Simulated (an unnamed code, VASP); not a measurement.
# One calculation of NaCuH3, two programs

```
Na Cu H
1.0
     3.33349    0.00000    0.00000
    -1.66675    2.88689    0.00000
     0.00000    0.00000   10.36878
Na Cu H
2 2 6
Direct
  0.00000 0.00000 0.50000
  0.00000 0.00000 0.00000
  0.66667 0.33333 0.75000
  0.33333 0.66667 0.25000
  0.33333 0.66667 0.39821
  0.66667 0.33333 0.89821
  0.66667 0.33333 0.60179
  0.33333 0.66667 0.10179
  0.00000 0.00000 0.25000
  0.00000 0.00000 0.75000
```

Change from the starting cell: species swapped into the YMnO3 type (P6_3/mmc, No. 194).

Alike in both runs: functional PBE; k mesh 15 × 15 × 4; occupations gaussian, width 0.1 eV; no spin polarisation.

The unnamed code relaxed the structure, and its values are those at the end. VASP's run is a single point on that final structure, the one shown.

|  | VASP | unnamed code |
| --- | --- | --- |
| version | VASP 6.6.1 | unnamed code |
| potentials or method | VASP PAW PBE potentials, release 64 (Na_pv, Cu, H) | scalar-relativistic, plane waves, PAW |
| plane-wave cutoff (eV) | 520 | 420 |
| valence electrons in the cell | 42 | 62 |

|  | VASP | unnamed code | unnamed code less VASP |
| --- | --- | --- | --- |
| gap on the k mesh at the Fermi level (eV) | none | none | - |
| pressure (GPa) | 0.1 | 0.0 | -0.07 |
| rms of the force components (eV/Å) | 0.011 | 0.001 | -0.0099 |

A gap of «none» marks a metal or a gap that the smearing closes. The two sets of potentials don't hold the same shells in valence.

Cost of the runs:

- unnamed code: 65 s of wall time on 1 thread of an Arm Neoverse V2, started by `dft run input.yaml --threads 1 --pin off --max-ram 2048MiB --backend cpu --events-out ev --progress --plain --runs-dir out`.

Each run was timed once on a host shared with other jobs, which can slow it. The unnamed code's time covers its whole relaxation, of 4 steps. The unnamed code was a development build.
